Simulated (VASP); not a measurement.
Given:

```
CELL_PARAMETERS angstrom
      5.74645     0.00000     0.00000
      0.00000     4.06336     0.00000
      0.00000     0.00000    27.44614
ATOMIC_POSITIONS crystal
  Ga 0.00000 0.00000 0.68506
  Ga 0.50000 0.50000 0.61104
  Ga 0.00000 0.00000 0.53701
  Ga 0.50000 0.50000 0.46299
  Ga 0.00000 0.00000 0.38896
  Ga 0.50000 0.50000 0.31494
  As 0.25000 0.00000 0.61104
  As 0.75000 0.50000 0.68506
  As 0.25000 0.00000 0.46299
  As 0.75000 0.50000 0.53701
  As 0.25000 0.00000 0.31494
  As 0.75000 0.50000 0.38896
```

All values below come from PBE GGA, VASP's PBE PAW potentials (set 64) (plane waves; VASP). Numerical set-up: PREC = Normal, EDIFF = 1E-5, 400 eV cut-off, 4×5×1 Γ-centred mesh, Gaussian smearing of 0.050 eV, potentials Ga_d As.

Question: The ions are relaxed. What does this cell relax into?

Answer: 
```
CELL_PARAMETERS angstrom
      5.74645     0.00000     0.00000
      0.00000     4.06336     0.00000
      0.00000     0.00000    27.44614
ATOMIC_POSITIONS crystal
  Ga 0.94485 0.00000 0.66886
  Ga 0.52040 0.50000 0.61510
  Ga 0.01580 0.00000 0.53549
  Ga 0.51580 0.50000 0.46451
  Ga 0.02040 0.00000 0.38490
  Ga 0.44485 0.50000 0.33114
  As 0.26893 0.00000 0.61027
  As 0.73606 0.50000 0.69466
  As 0.26395 0.00000 0.46127
  As 0.76395 0.50000 0.53873
  As 0.23606 0.00000 0.30534
  As 0.76893 0.50000 0.38973
```

Question: How much energy does the relaxation gain?

Answer: The energy (σ→0) changes by -111.8 meV/atom, in 18 ionic steps.

The cell is a thin slab with vacuum, built from GaAs (zinc blende): (110) face.
